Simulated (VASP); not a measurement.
VASP input:

File KPOINTS:
```
Automatic mesh
0
Gamma
6 6 6
0 0 0
```

**POSCAR**
```
Ba(CuS)2
1
   -1.9509650000     1.9509650000     6.3250500000
    1.9509650000    -1.9509650000     6.3250500000
    1.9509650000     1.9509650000    -6.3250500000
Ba Cu S
1 2 2
Direct
  0.0000000000   0.0000000000   0.0000000000
  0.7500000000   0.2500000000   0.5000000000
  0.2500000000   0.7500000000   0.5000000000
  0.6410100000   0.6410100000   0.0000000000
  0.3589900000   0.3589900000   0.0000000000
```

INCAR:
```
SYSTEM = Ba(CuS)2
PREC = Accurate
ENCUT = 400
EDIFF = 1E-6
NELM = 100
ALGO = Normal
LREAL = .FALSE.
LASPH = .TRUE.
ISMEAR = 0
SIGMA = 0.05
GGA = PE
LMAXMIX = 4
LWAVE = .FALSE.
LCHARG = .FALSE.
ISIF = 2
ICHARG = 11
```

POTCAR, in this order: Ba_sv Cu S (PBE.64 set). Program: vasp_std.

What VASP printed:

standard output:
```
 POSCAR found type information on POSCAR BaCuS
 POSCAR found :  3 types and       5 ions
 Reading from existing POTCAR
 Reading from existing POTCAR
 LDA part: xc-table for (Slater+PW92), standard interpolation
 WARNING: stress and forces are not correct
 POSCAR, INCAR and KPOINTS ok, starting setup
 WAVECAR not read
 WARNING: CHGCAR is incomplete

 -----------------------------------------------------------------------------
|                                                                             |
|     EEEEEEE  RRRRRR   RRRRRR   OOOOOOO  RRRRRR      ###     ###     ###     |
|     E        R     R  R     R  O     O  R     R     ###     ###     ###     |
|     E        R     R  R     R  O     O  R     R     ###     ###     ###     |
|     EEEEE    RRRRRR   RRRRRR   O     O  RRRRRR       #       #       #      |
|     E        R   R    R   R    O     O  R   R                               |
|     E        R    R   R    R   O     O  R    R      ###     ###     ###     |
|     EEEEEEE  R     R  R     R  OOOOOOO  R     R     ###     ###     ###     |
|                                                                             |
|     ICHARG>10                                                               |
|                                                                             |
|       ---->  I REFUSE TO CONTINUE WITH THIS SICK JOB ... BYE!!! <----       |
|                                                                             |
 -----------------------------------------------------------------------------
```

Q: Read input and log: which fault does this run have?
(A) LSORBIT needs the non-collinear program vasp_ncl
(B) the mesh has unequal divisions along equivalent axes and breaks the lattice's symmetry
(C) EDIFF is too loose for the force threshold
(D) ICHARG = 11 asks for a fixed density, but there is no CHGCAR

A: D, ICHARG = 11 asks for a fixed density, but there is no CHGCAR. VASP stops with an error: ERROR: charge density could not be read from file CHGCAR for ICHARG>10 ----> I REFUSE TO CONTINUE WITH THIS SICK JOB ... BYE!!! <----

To mend it, run self-consistently first and keep its CHGCAR, or remove ICHARG. The plain static run on this cell (PBE GGA, plane waves, VASP's PBE PAW potentials (set 64)) converges, and its OSZICAR ends with
```
   1 F= -.22187989E+02 E0= -.22187989E+02  d E =-.131620E-10
```

The structure comes from a computed database's BaCu2S2 entry (I4/mmm); how it stands against other phases isn't given here. The cell was not relaxed at this level.
